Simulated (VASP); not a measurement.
OSZICAR of a VASP run on MgF$_{2}$ (rutile):

OSZICAR:
```
       N       E                     dE             d eps       ncg     rms          rms(c)
DAV:   1     0.220336646537E+03    0.22034E+03   -0.20312E+04   976   0.175E+03
DAV:   2    -0.266482531047E+02   -0.24698E+03   -0.23830E+03  1212   0.363E+02
DAV:   3    -0.375563053184E+02   -0.10908E+02   -0.10874E+02  1132   0.788E+01
DAV:   4    -0.376351099486E+02   -0.78805E-01   -0.78785E-01  1068   0.762E+00
DAV:   5    -0.376355530448E+02   -0.44310E-03   -0.44307E-03  1116   0.586E-01    0.954E+00
DAV:   6    -0.351751455303E+02    0.24604E+01   -0.10088E+01  1096   0.244E+01    0.288E+00
DAV:   7    -0.351231463066E+02    0.51999E-01   -0.90510E-02  1036   0.233E+00    0.176E+00
DAV:   8    -0.350968069625E+02    0.26339E-01   -0.28608E-02  1140   0.215E+00    0.142E-01
DAV:   9    -0.350967959819E+02    0.10981E-04   -0.17900E-03  1120   0.323E-01    0.612E-02
DAV:  10    -0.350968153569E+02   -0.19375E-04   -0.14541E-04  1076   0.979E-02    0.516E-03
DAV:  11    -0.350968148681E+02    0.48883E-06   -0.39764E-06  1112   0.158E-02
   1 F= -.35096815E+02 E0= -.35096815E+02  d E =-.350968E+02
```

Problem. Which electronic solver shows in the log?

Solution. It is blocked Davidson (ALGO = Normal, or the opening steps of other solvers). The INCAR had ALGO = Normal.

Problem. Can the final energy be trusted as converged?

Solution. The run converged. It stopped with EDIFF = 1E-6, NELM = 100, NSW = 40 and EDIFFG = -0.02 after 1 ionic step (LDA (Ceperley-Alder, Perdew-Zunger), plane waves, VASP's LDA PAW potentials (set 64)).

The compound is MgF2 in the rutile structure. It was relaxed first, which changed the volume by -6 %.
